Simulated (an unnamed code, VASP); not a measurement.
**Sn2TeO: VASP beside the unnamed code**

Aim: how closely do two programs agree when they are given the same cell, functional and k mesh? The cell is generated by rule, not measured, and may not be a known phase. The cell is taken from a series of runs on this material, whose earlier steps may have relaxed, scaled, displaced or heated it; both programs get it as it stands.

Method: plane waves, with VASP 6.6.1 beside it; PBEsol, in the unnamed code.

## Step 1: The starting structure

It takes space group P-4m2 (No. 115, tetragonal). Conventional cell: a = 4.150 Å, b = 4.150 Å, c = 5.289 Å, α = 90.00°, β = 90.00°, γ = 90.00°. Sn has 2 O at 2.42 Å and 2 Te at 2.42 Å nearest. Nearest to O lie 4 Sn at 2.42 Å. Te has 4 Sn at 2.42 Å nearest. Farther neighbours and most contacts between anions are not listed.

## Step 2: unnamed code: single point, PBEsol, pair 1

The unnamed code runs on its default PAW (the set named soft_2) files.

A single point takes one fixed geometry, so differences don't come from the geometry; what else differs is listed under the comparison.

input.yaml

```yaml
crystal:
  lattice:
    - [4.15014, 0.0, 0.0]
    - [0.0, 4.15014, 0.0]
    - [0.0, 0.0, 5.28879]
  atoms:
    - { symbol: Sn, position: [0.5, 0.0, 0.2369] }
    - { symbol: Sn, position: [0.0, 0.5, 0.7631] }
    - { symbol: O, position: [0.0, 0.0, 0.0] }
    - { symbol: Te, position: [0.5, 0.5, 0.0] }
kpoints:
  mp_grid: { grid: [4, 4, 4] }
hamiltonian:
  xc: pbesol
scf:
  occupations: { method: gaussian, width: 0.1 }
output:
  forces: true
  stress: true
  eigenvalues: true
```

Launch:

```console
dft run input.yaml --threads 4 --pin off --max-ram 14336MiB --backend cpu --events-out ev --progress --plain --runs-dir out
```

Numbers of over 12 decimals in the logs are rounded to 6 here.

Log:

```text
Engine: dft, aarch64-unknown-linux-gnu
Pseudopotentials: kind: paw
Pseudopotential: Sn, paw, valence charge 14, recommended cutoff 420 eV (normal), Sn.paw
Pseudopotential: O, paw, valence charge 6, recommended cutoff 420 eV (normal), O.paw
Pseudopotential: Te, paw, valence charge 16, recommended cutoff 420 eV (normal), Te.paw
Functional definition: PBEsol
  exchange = pbesol_x
  correlation = pbesol_c
Crystal: 4 atoms, lattice volume = 91.092 Å³
Basis set: ecut = 420 eV, 1769 PW (Γ), exchange–correlation on 60×60×72 points (8 copies of the dense FFT grid, shifted against one another)
Bands: 30, of which v1, the nominal top of the filled ones, is band 25 counted from 1 (24 counted from 0)
Symmetry: 8 space group operations
Space group: P-4m2 (ITA 115), of the structure as read, at distance tolerance 4.5e-5 Å
k-points: 18 of 64 (time reversal used)
Non-local potential: Sn, projectors of the file, l = 0: 2, l = 1: 2, l = 2: 2, l = 3: 2
Non-local potential: O, projectors of the file, l = 0: 2, l = 1: 2, l = 2: 1
Non-local potential: Te, projectors of the file, l = 0: 2, l = 1: 2, l = 2: 2, l = 3: 2
PAW form: soft (Blöchl's): semilocal exchange-correlation on the pseudo side does not see the compensation charge
PAW frozen core: Sn, regenerated for the run's functional, and the local potential with it (the file was generated under x = pbe(κ = 0.804, μ = 0.219515), c = pbe(β = 0.066725))
PAW frozen core: O, regenerated for the run's functional, and the local potential with it (the file was generated under x = pbe(κ = 0.804, μ = 0.219515), c = pbe(β = 0.066725))
PAW frozen core: Te, regenerated for the run's functional, and the local potential with it (the file was generated under x = pbe(κ = 0.804, μ = 0.219515), c = pbe(β = 0.066725))
PAW one-centre angular grid: Sn, 590 points (default); XC on 64 Gauss nodes
PAW one-centre angular grid: O, 110 points (default); XC on 64 Gauss nodes
PAW one-centre angular grid: Te, 590 points (default); XC on 64 Gauss nodes
Initial density: superposition of atomic densities (neutral atoms: chi_scale 0, normalization atom), corrected by the library's trained network
Initial wavefunctions: pseudopotential atomic-orbital guess
Functional: x = pbesol(κ = 0.804, μ = 0.123457), c = pbesol(β = 0.046)
SCF iter   1: F=—  HF=-19356.337384 eV  |F-HF|=—  |Δ(HF+E_count)|=         —  Δρ=9.95e-3  dr2=7.92e-2  ethr=1.77e-3  ⟨swp⟩=7.6  Hψ=2542  notcnv=0
preconditioner: auto → LDOS  [insulator: Δε(μ)=0.197 eV  Ē_g=17.416 eV  σ=0.100 eV  W_gap=0.55  n_scr=28 (ndim 8)  ℏωp=24.6 eV  f_vac=0.030  D(μ)=0.92/eV (n_scr^D=2)  ε∞_Penn≈3.0  β→1.0]
SCF iter   2: F=—  HF=-19356.342330 eV  |F-HF|=—  |Δ(HF+E_count)|=   4.95e-3  Δρ=1.15e-2  dr2=1.04e-1  ethr=1.58e-4  ⟨swp⟩=2.1  Hψ=1107  notcnv=0  defer=14
SCF iter   3: F=—  HF=-19356.320906 eV  |F-HF|=—  |Δ(HF+E_count)|=   2.14e-2  Δρ=1.69e-3  dr2=2.22e-3  ethr=1.58e-4  ⟨swp⟩=2.1  Hψ=771  notcnv=0  defer=14
SCF iter   4: F=—  HF=-19356.320524 eV  |F-HF|=—  |Δ(HF+E_count)|=   3.82e-4  Δρ=2.44e-4  dr2=5.04e-5  ethr=4.44e-6  ⟨swp⟩=2.9  Hψ=1042  notcnv=0  defer=10
SCF iter   5: F=—  HF=-19356.320456 eV  |F-HF|=—  |Δ(HF+E_count)|=   6.86e-5  Δρ=4.12e-5  dr2=1.16e-6  ethr=1.01e-7  ⟨swp⟩=2.0  Hψ=891  notcnv=0  defer=9
SCF iter   6: F=—  HF=-19356.320457 eV  |F-HF|=—  |Δ(HF+E_count)|=   9.90e-7  Δρ=1.33e-5  dr2=1.78e-7  ethr=2.00e-10  ⟨swp⟩=10.9  Hψ=3092  notcnv=0
SCF iter   7: F=-19356.320457 eV  HF=-19356.320457 eV  |F-HF|=6.02e-9  |Δ(HF+E_count)|=   1.21e-8  Δρ=3.77e-6  dr2=9.81e-9  ethr=2.00e-10  ⟨swp⟩=5.4  Hψ=2118  notcnv=0
SCF 1 converged in 7 iterations: F = -19356.320457 eV  dr2 = 9.81e-9
  greatest PAW one-centre occupation: 0.999 electrons in one spin orbital (limit 2), on the Te atom at site 3 (counted from 0), in its partial waves of l = 2
SCF converged after 7 iterations
Free energy (F): -19356.320457 eV
Harris-Foulkes:  -19356.320457 eV  (|F-HF|=6.02e-9)
Internal energy: -19356.315858 eV  (E = F + TS)
E sigma→0 (E₀):  -19356.318157 eV
Entropy (-TS):   -0.004599 eV (-1.150 meV/atom)
Fermi energy:    10.534566 eV
--- Per-component energies (eV) ---
  E_band       = -431.230244
  E_kinetic    = 744.910734
  E_local      = -4115.563846  (includes V_loc(G=0)·N_el)
  E_nonlocal   = -317.831627
  E_hartree    = 2390.568443
  E_xc         = -961.882818
  E_vxc        = -400.584881  (∫ρ·V_xc dr)
  E_paw        = -12866.400654  (= ΣΔE_a)
  E_vpaw       = -1123.301260  (= ΣTr[D̂ρ^β])
  E_aug_tail   = 0.002153  (compensation charges beyond the density's cutoff)
  E_ewald      = -4231.098025
  E_core_change = 0.979783  (= ΣΔE_core)
  E_smearing   = -0.004599  (= −TS)
  E_closure    = -0.000000  (closes the sum)
  Σ components = -19356.320457   (vs F -19356.320457, Δ=0.00e0)
--- Forces (eV/Å), atoms counted from 1 ---
  atom   1  Sn     0.00000000     0.00000000     5.79028283
  atom   2  Sn     0.00000000     0.00000000    -5.79028283
  atom   3  O     -0.00000000     0.00000000     0.00000000
  atom   4  Te    -0.00000000     0.00000000     0.00000000
  max |Σ_I F_I| component: 1.78e-15 eV/Å
--- Stress (GPa, compression-positive) ---
       34.736626       0.000000      -0.000000
        0.000000      34.736626       0.000000
       -0.000000       0.000000      21.699154
  P = ⅓ Tr σ = 30.3908 GPa (303.908 kbar)
--- Band table (eV; the first three rows and the last of 18) ---
  k-point 0: bands = [... 21 lower, 7.9573, 8.3964, 8.3964, 9.5696, 12.2455, 12.9238, 13.2950, 13.2950, ... 1 higher]
  k-point 1: bands = [... 21 lower, 7.9153, 8.3762, 8.3762, 9.6549, 11.0857, 12.4946, 12.4946, 13.2942, ... 1 higher]
  k-point 2: bands = [... 21 lower, 8.2487, 8.3522, 8.3522, 9.1047, 10.2187, 12.0092, 12.0092, 13.5767, ... 1 higher]
  k-point 17: bands = [... 21 lower, 7.2643, 7.2643, 9.5807, 9.5807, 12.0568, 12.4361, 15.6401, 15.9055, ... 1 higher]
```

It took 1.6 s on 4 threads of Arm Neoverse V1, shared host; peak memory 0.3 GiB.

The run ends at a pressure of 30.39 GPa, with forces up to 5.8 eV/Å.

## Step 3: VASP: single point, PBEsol, pair 1

The same cell, functional, mesh and smearing now go to VASP, with its own data sets.

Lines of VASP's logs that name or quote its potential files are left out.

INCAR

```
SYSTEM = Sn2TeO
PREC = Accurate
ENCUT = 600
EDIFF = 1E-06
NELM = 120
ISMEAR = 0
SIGMA = 0.1
LREAL = .FALSE.
ALGO = Normal
GGA = PS
NBANDS = 26
LORBIT = 11
LWAVE = .FALSE.
LCHARG = .FALSE.
ISIF = 2
LASPH = .TRUE.
GGA_COMPAT = .FALSE.
KPAR = 2
```

POSCAR

```
Sn2TeO
1.0
    4.1501400000      0.0000000000      0.0000000000
    0.0000000000      4.1501400000      0.0000000000
    0.0000000000      0.0000000000      5.2887900000
Sn O Te
2 1 1
Direct
    0.5000000000      0.0000000000      0.2369000000
    0.0000000000      0.5000000000      0.7631000000
    0.0000000000      0.0000000000      0.0000000000
    0.5000000000      0.5000000000      0.0000000000
```

KPOINTS

```
Automatic mesh
0
Gamma
4 4 4
0 0 0
```

The projector-augmented-wave data sets are Sn_d, O and Te (PBE family, release 64).

Launch:

```console
mpirun -np 2 vasp_std
```

Log:

```text
[banner, memory and clock lines left out]
running    2 mpi-ranks, on    1 nodes
 distrk:  each k-point on    1 cores,    2 groups
 distr:  one band on    1 cores,    1 groups

 POSCAR found type information on POSCAR SnO Te
 POSCAR found :  3 types and       4 ions
|                                                                             |
|               ----> ADVICE to this user running VASP <----                  |
|                                                                             |
|     You enforced a specific xc type in the INCAR file but a different       |
|     [... a line on the potential file left out ...]
|     I HOPE YOU KNOW WHAT YOU ARE DOING!                                     |
|                                                                             |

 LDA part: xc-table for (Slater+PW92), standard interpolation
 POSCAR, INCAR and KPOINTS ok, starting setup
 FFT: planning ... GRIDC
 FFT: planning ... GRID_SOFT
 FFT: planning ... GRID
 WAVECAR not read
 entering main loop
       N       E                     dE             d eps       ncg     rms          rms(c)
DAV:   1     0.391834038719E+03    0.39183E+03   -0.21046E+04   938   0.228E+03
DAV:   2     0.416916619727E+02   -0.35014E+03   -0.34353E+03   952   0.534E+02
DAV:   3    -0.138340853727E+02   -0.55526E+02   -0.54587E+02  1146   0.178E+02
DAV:   4    -0.163193462253E+02   -0.24853E+01   -0.24764E+01  1062   0.404E+01
DAV:   5    -0.163869360264E+02   -0.67590E-01   -0.67567E-01  1278   0.703E+00    0.157E+01
DAV:   6    -0.144838313032E+02    0.19031E+01   -0.14212E+01  1394   0.377E+01    0.101E+01
DAV:   7    -0.142322791414E+02    0.25155E+00   -0.31058E+00  1078   0.873E+00    0.700E+00
DAV:   8    -0.142086558174E+02    0.23623E-01   -0.57039E-01  1006   0.462E+00    0.109E+00
DAV:   9    -0.141936578174E+02    0.14998E-01   -0.90022E-02  1272   0.177E+00    0.468E-01
DAV:  10    -0.141942173868E+02   -0.55957E-03   -0.13044E-02  1052   0.896E-01    0.212E-01
DAV:  11    -0.141941325012E+02    0.84886E-04   -0.10570E-03  1386   0.227E-01    0.204E-01
DAV:  12    -0.141941387079E+02   -0.62068E-05   -0.13463E-04  1040   0.707E-02    0.132E-01
DAV:  13    -0.141941108924E+02    0.27815E-04   -0.10819E-04  1240   0.935E-02    0.354E-02
DAV:  14    -0.141941109666E+02   -0.74192E-07   -0.10102E-05  1002   0.205E-02    0.229E-02
DAV:  15    -0.141941094774E+02    0.14892E-05   -0.71090E-06   856   0.184E-02    0.904E-03
DAV:  16    -0.141941089312E+02    0.54621E-06   -0.79704E-07   494   0.903E-03
   1 F= -.14194109E+02 E0= -.14191815E+02  d E =-.458865E-02
```

From OUTCAR (step 3):

```text
ion  position               nearest neighbor table
   1  0.500  0.000  0.237-   3 2.42   4 2.42   4 2.42   3 2.42
   2  0.000  0.500  0.763-   3 2.42   4 2.42   3 2.42   4 2.42
   3  0.000  0.000  0.000-   1 2.42   2 2.42   2 2.42   1 2.42
   4  0.500  0.500  0.000-   1 2.42   2 2.42   1 2.42   2 2.42

  LATTYP: Found a simple tetragonal cell.
 ALAT       =     4.1501400000
 C/A-ratio  =     1.2743642383

 Subroutine GETGRP returns: Found  8 space group operations
 (whereof  8 operations were pure point group operations)

The static configuration has the point symmetry D_2d.

 Found     18 irreducible k-points:

   k-points           NKPTS =     18   k-points in BZ     NKDIM =     18   number of bands    NBANDS=     26

   dimension x,y,z NGX =    36 NGY =   36 NGZ =   42
   dimension x,y,z NGXF=    72 NGYF=   72 NGZF=   84

   ENCUT  =  600.0 eV  44.10 Ry    6.64 a.u.   8.29  8.29 10.56*2*pi/ulx,y,z

   NELECT =      40.0000    total number of electrons

 k-points in reciprocal lattice and weights: Automatic mesh
   0.00000000  0.00000000  0.00000000       0.016
   0.25000000  0.00000000  0.00000000       0.062
   0.50000000  0.00000000  0.00000000       0.031
   0.25000000  0.25000000  0.00000000       0.062
   0.50000000  0.25000000  0.00000000       0.062
   0.50000000  0.50000000  0.00000000       0.016
   0.00000000  0.00000000  0.25000000       0.031
   0.25000000  0.00000000  0.25000000       0.125
   0.50000000  0.00000000  0.25000000       0.062
[...]
0.50000000  0.25000000  0.50000000       0.062
   0.50000000  0.50000000  0.50000000       0.016

 average (electrostatic) potential at core
       1 -99.6411       2 -99.6411       3 -67.5892       4 -87.8408

 E-fermi :   7.6293

 k-point     1 :       0.0000    0.0000    0.0000
  band No.  band energies     occupation
    ...
     16       2.6556      2.00000
     17       5.0172      2.00000
     18       5.4541      2.00000
     19       5.4541      2.00000
     20       6.6130      2.00000
     21       9.2830      0.00000
     22      10.0153      0.00000
     23      10.3428      0.00000
     24      10.3428      0.00000
     25      12.3706      0.00000
    ...

 k-point     2 :       0.2500    0.0000    0.0000
  band No.  band energies     occupation
    ...
     16       2.9966      2.00000
     17       4.1253      2.00000
     18       4.6390      2.00000
     19       4.7672      2.00000
     20       7.5142      1.89642
     21       8.5123      0.00000
     22       9.4528      0.00000
     23      10.7514      0.00000
     24      11.8146      0.00000
     25      12.1789      0.00000
    ...

 k-point     3 :       0.5000    0.0000    0.0000
  band No.  band energies     occupation
    ...
     16       3.1638      2.00000
     17       3.2197      2.00000
     18       3.8129      2.00000
     19       5.1340      2.00000
     20       5.6634      2.00000
     21       8.8990      0.00000
     22       9.7986      0.00000
     23      11.4463      0.00000
     24      11.9339      0.00000
     25      13.7022      0.00000
    ...

  Total       19.7650955     19.7650955     12.3601824      0.0000000      0.0000000      0.0000000
  in kB      347.6383512    347.6383512    217.3970494      0.0000000      0.0000000      0.0000000
  external PRESSURE =     304.2245840 kB  Pullay stress =       0.0000000 kB

  energy-cutoff  :      600.00
  volume of cell :       91.09
      direct lattice vectors                 reciprocal lattice vectors
     4.150140000  0.000000000  0.000000000     0.240955727  0.000000000  0.000000000
     0.000000000  4.150140000  0.000000000     0.000000000  0.240955727  0.000000000
     0.000000000  0.000000000  5.288790000     0.000000000  0.000000000  0.189079166

 POSITION                                       TOTAL-FORCE (eV/Angst)
 -----------------------------------------------------------------------------------
      2.07507      0.00000      1.25291        -0.000000      0.000000      5.831500
      0.00000      2.07507      4.03588         0.000000      0.000000     -5.831500
      0.00000      0.00000      0.00000         0.000000      0.000000      0.000000
      2.07507      2.07507      0.00000         0.000000     -0.000000      0.000000
 -----------------------------------------------------------------------------------
    total drift:                                0.000000      0.000000     -0.000000

  FREE ENERGIE OF THE ION-ELECTRON SYSTEM (eV)
  ---------------------------------------------------
  free  energy   TOTEN  =       -14.1941089312 eV

  energy  without entropy=      -14.1895202800  energy(sigma->0) =      -14.19181461

 total charge
# of ion       s       p       d       tot
------------------------------------------
    1        1.272   1.135  10.086  12.493
    2        1.272   1.135  10.086  12.493
    3        1.575   3.329   0.000   4.904
    4        1.404   2.353   0.120   3.877
--------------------------------------------------
tot          5.524   7.952  20.292  33.767

[... 3 further parts left out ...]
```

The run ends at a pressure of 30.42 GPa, with forces up to 5.8 eV/Å.

## Step 4: Side by side

Known differences besides the potentials themselves: the data sets hold 50 valence electrons in the unnamed code (on its default PAW (the set named soft_2) files) and 40 in VASP; the cutoff is 420 eV in the unnamed code and 600 eV in VASP; the unnamed code makes its cores anew for this functional, VASP keeps those of its PBE data sets. Total energies have different zeros and are not compared.

The two programs side by side:

| quantity | unnamed code | VASP | difference |
| --- | --- | --- | --- |
| pressure (GPa) | 30.39 | 30.42 | -0.03 |

Forces (eV/Å; atoms numbered as in POSCAR):

| atom | unnamed code x, y, z | VASP x, y, z |
| --- | --- | --- |
| Sn1 | 0.000, 0.000, 5.790 | 0.000, 0.000, 5.832 |
| Sn2 | 0.000, 0.000, -5.790 | 0.000, 0.000, -5.832 |
| O3 | 0.000, 0.000, 0.000 | 0.000, 0.000, 0.000 |
| Te4 | 0.000, 0.000, 0.000 | 0.000, 0.000, 0.000 |

The forces differ by 17 meV/Å r.m.s., which is 0.7 % of the r.m.s. force of 2.381 eV/Å (both taken over all components).

## Step 5: VASP: single point, PBEsol, pair 2

With cell and atoms fixed, the geometry can't cause a difference; cores, projectors, grids and the points listed under the comparison can. This pair takes another cell of the material, with 8 atoms against 4 for the pair before.

Changes to INCAR since step 3:

```diff
@@ -5,4 +5,4 @@
 NELM = 120
-ISMEAR = 0
-SIGMA = 0.1
+ISMEAR = 1
+SIGMA = 0.2
 LREAL = .FALSE.
@@ -10,3 +10,3 @@
 GGA = PS
-NBANDS = 26
+NBANDS = 49
 LORBIT = 11
```

POSCAR

```
Sn2TeO
1.0
    0.0000000000      0.0000000000     -4.4974265172
   -4.6545958854     -4.6545958854      0.0000000000
   -4.6545958854      4.6545958854      0.0000000000
Sn O Te
4 2 2
Direct
    0.6671245385      0.2507445198      0.2507445198
    0.6671245385      0.7492554802      0.7492554802
    0.3328754615      0.2492554802      0.7507445198
    0.3328754615      0.7507445198      0.2492554802
    0.9911060248      0.5000000000      0.5000000000
    0.0088939752      0.0000000000      0.0000000000
    0.0000000000      0.0000000000      0.5000000000
    0.0000000000      0.5000000000      0.0000000000
```

KPOINTS

```
Automatic mesh
0
Gamma
8 6 6
0 0 0
```

Launch:

```console
mpirun -np 2 vasp_std
```

Log:

```text
[banner, memory and clock lines left out]
running    2 mpi-ranks, on    1 nodes
[...]
[... a notice as in an earlier step ...]

 LDA part: xc-table for (Slater+PW92), standard interpolation
 POSCAR, INCAR and KPOINTS ok, starting setup
[...]
entering main loop
       N       E                     dE             d eps       ncg     rms          rms(c)
DAV:   1     0.940568824496E+03    0.94057E+03   -0.39580E+04  5366   0.238E+03
DAV:   2     0.138171196361E+03   -0.80240E+03   -0.77576E+03  4932   0.681E+02
DAV:   3    -0.257637678544E+02   -0.16393E+03   -0.15447E+03  5812   0.224E+02
DAV:   4    -0.395555201816E+02   -0.13792E+02   -0.13487E+02  5785   0.647E+01
[...]
DAV:  14    -0.345614433805E+02    0.94826E-07   -0.91809E-05  6030   0.392E-02    0.611E-02
DAV:  15    -0.345614244978E+02    0.18883E-04   -0.35020E-05  5546   0.303E-02    0.355E-02
DAV:  16    -0.345614249223E+02   -0.42451E-06   -0.72884E-06  4308   0.183E-02
   1 F= -.34561425E+02 E0= -.34564210E+02  d E =0.835384E-02
```

OUTCAR, selected parts (step 5):

```text
  Total       -0.0605988     -0.0605988      0.1104543      0.0000000      0.0000000      0.0000000
  in kB       -0.4982148     -0.4982148      0.9081031      0.0000000      0.0000000      0.0000000
  external PRESSURE =      -0.0294422 kB  Pullay stress =       0.0000000 kB

 POSITION                                       TOTAL-FORCE (eV/Angst)
 -----------------------------------------------------------------------------------
     -2.33423      0.00000     -3.00034        -0.122280      0.000000      0.032235
     -6.97496      0.00000     -3.00034         0.122280      0.000000      0.032235
     -4.65460      2.33423     -1.49708         0.000000      0.122280     -0.032235
     -4.65460     -2.33423     -1.49708         0.000000     -0.122280     -0.032235
     -4.65460      0.00000     -4.45743         0.000000      0.000000      0.093514
      0.00000      0.00000     -0.04000         0.000000      0.000000     -0.093514
     -2.32730      2.32730      0.00000         0.000000      0.000000      0.000000
     -2.32730     -2.32730      0.00000         0.000000      0.000000      0.000000
 -----------------------------------------------------------------------------------
    total drift:                               -0.000000     -0.000000     -0.000000

  FREE ENERGIE OF THE ION-ELECTRON SYSTEM (eV)
  ---------------------------------------------------
  free  energy   TOTEN  =       -34.5614249223 eV

  energy  without entropy=      -34.5697787581  energy(sigma->0) =      -34.56420953

[... 3 further parts left out ...]
[key lines of the parts left out:]
E-fermi :   6.2208
```

The run ends at a pressure of 0.00 GPa, with forces up to 0.13 eV/Å.

(Part 1 of 2 ends here.)

[Lines on the potential files, build, host, timing and source positions are cut from VASP's logs without a mark.]

[Logs are printed without paths, hosts, clocks, repeated set-up lines and the standing remarks that a program may print on its own settings, such as how far it seeks lower states.]

[Hosts, paths, dates, database ids (printed as entryN), source tags and the programs' standing remarks are cut or masked in the printed files.]

[VASP runs that did not converge can be left out without a line of their own.]
